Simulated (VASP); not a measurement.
These are LDA (Ceperley-Alder, Perdew-Zunger), VASP's LDA PAW potentials (set 64) (plane waves; VASP) values and carry that method's errors.

The input files of a VASP run:

### POSCAR
```
ZnS
1.0
  3.7486668289   0.0000000000   0.0000000000
  0.0000000000   3.7486668289   0.0000000000
  0.0000000000   0.0000000000   5.2938923771
Zn S
2 2
Direct
  0.0000000000   0.0000000000   0.0000000000
  0.5000000000   0.5000000000   0.5000000000
  0.5000000000   0.0000000000   0.2500000000
  0.0000000000   0.5000000000   0.7500000000
```

**KPOINTS**
```
Automatic mesh
0
Gamma
6 6 4
0 0 0
```

INCAR:
```
IBRION = 2   ! conjugate gradients
NELM = 100   ! most electronic steps
PREC = Accurate
LWAVE = F
LMAXMIX = 4   ! l cut-off of mixed one-centre charges
LATTICE_CONSTRAINTS = .FALSE. .FALSE. .TRUE.
LREAL = F   ! projection in real space or not
SYSTEM = ZnS
NSW = 30   ! most ionic steps
ALGO = Normal   ! blocked Davidson
SIGMA = 0.05   ! width (eV)
EDIFF = 1E-6   ! SCF stop (eV)
ENCUT = 500   ! plane-wave cut-off (eV)
LASPH = T   ! aspherical one-centre terms
ISIF = 3   ! ions, shape and volume
ISMEAR = 0
LCHARG = F
EDIFFG = -0.01
```

POTCAR, in this order: Zn S (LDA.64 set). Program: vasp_std.

The run wrote:

OSZICAR:
```
       N       E                     dE             d eps       ncg     rms          rms(c)
DAV:   1     0.224583985062E+03    0.22458E+03   -0.17502E+04  1320   0.196E+03
DAV:   2     0.349014371193E+01   -0.22109E+03   -0.21532E+03  1380   0.370E+02
DAV:   3    -0.168260983348E+02   -0.20316E+02   -0.20236E+02  1560   0.115E+02
DAV:   4    -0.172810445983E+02   -0.45495E+00   -0.45447E+00  1512   0.179E+01
DAV:   5    -0.172895538827E+02   -0.85093E-02   -0.85084E-02  1612   0.242E+00    0.112E+01
DAV:   6    -0.164305005259E+02    0.85905E+00   -0.21136E+00  1902   0.458E+01    0.837E+00
DAV:   7    -0.164405250326E+02   -0.10025E-01   -0.19236E+00  1356   0.849E+00    0.344E+00
DAV:   8    -0.164141379606E+02    0.26387E-01   -0.94526E-02  1750   0.341E+00    0.115E+00
DAV:   9    -0.164127871710E+02    0.13508E-02   -0.21984E-02  1804   0.214E+00    0.294E-01
DAV:  10    -0.164128394458E+02   -0.52275E-04   -0.72809E-04  1624   0.327E-01    0.195E-01
DAV:  11    -0.164128574743E+02   -0.18028E-04   -0.85448E-05  1618   0.108E-01    0.789E-02
DAV:  12    -0.164128528573E+02    0.46169E-05   -0.14738E-05  1686   0.436E-02    0.198E-02
DAV:  13    -0.164128530107E+02   -0.15335E-06   -0.59578E-07   834   0.707E-03
   1 F= -.16412853E+02 E0= -.16412853E+02  d E =-.164129E+02
       N       E                     dE             d eps       ncg     rms          rms(c)
DAV:   1    -0.164131218362E+02   -0.26898E-03   -0.43397E-03  1524   0.107E+00    0.117E-01
DAV:   2    -0.164129360966E+02    0.18574E-03   -0.94711E-04  1518   0.710E-01    0.513E-02
DAV:   3    -0.164129049307E+02    0.31166E-04   -0.46184E-05  1504   0.730E-02    0.249E-02
DAV:   4    -0.164128945013E+02    0.10429E-04   -0.71237E-06  1492   0.332E-02    0.890E-03
DAV:   5    -0.164128939779E+02    0.52343E-06   -0.23586E-06   908   0.286E-02
   2 F= -.16412894E+02 E0= -.16412894E+02  d E =-.409672E-04
```

### OUTCAR
```
------------------------ aborting loop because EDIFF is reached ----------------------------------------
  FORCE on cell =-STRESS in cart. coord.  units (eV):
  Direction    XX          YY          ZZ          XY          YZ          ZX
  --------------------------------------------------------------------------------------
  Total        0.0145404      0.0145404      0.0166718      0.0000000      0.0000000     -0.0000000
  in kB        0.3129337      0.3129337      0.3588053      0.0000000      0.0000000     -0.0000000
  external PRESSURE =       0.3282243 kB  Pullay stress =       0.0000000 kB
  volume of cell :       74.44
      direct lattice vectors                 reciprocal lattice vectors
     3.748666829  0.000000000  0.000000000     0.266761504  0.000000000  0.000000000
     0.000000000  3.748666829  0.000000000     0.000000000  0.266761504  0.000000000
     0.000000000  0.000000000  5.297624971     0.000000000  0.000000000  0.188763834
  FREE ENERGIE OF THE ION-ELECTRON SYSTEM (eV)
  ---------------------------------------------------
  free  energy   TOTEN  =       -16.4128939779 eV

  energy  without entropy=      -16.4128939779  energy(sigma->0) =      -16.41289398

 reached required accuracy - stopping structural energy minimisation
```
(Selected blocks of OUTCAR.)

### CONTCAR
```
ZnS
   1.00000000000000
     3.7486668288999998    0.0000000000000000    0.0000000000000000
     0.0000000000000000    3.7486668288999998    0.0000000000000000
     0.0000000000000000    0.0000000000000000    5.2976249705576990
  Zn              S
     2     2
Direct
     0.0000000000000000    1.0000000000000000    0.0000000000000000
     0.5000000000000000    0.5000000000000000    0.5000000000000000
     0.5000000000000000    1.0000000000000000    0.2500000000000000
     0.0000000000000000    0.5000000000000000    0.7500000000000000
```

The compound is ZnS in the zinc blende structure. This cell is a film held at an in-plane strain of +0 % and +0 %. Symmetry was kept, so distortions that lower it aren't found.
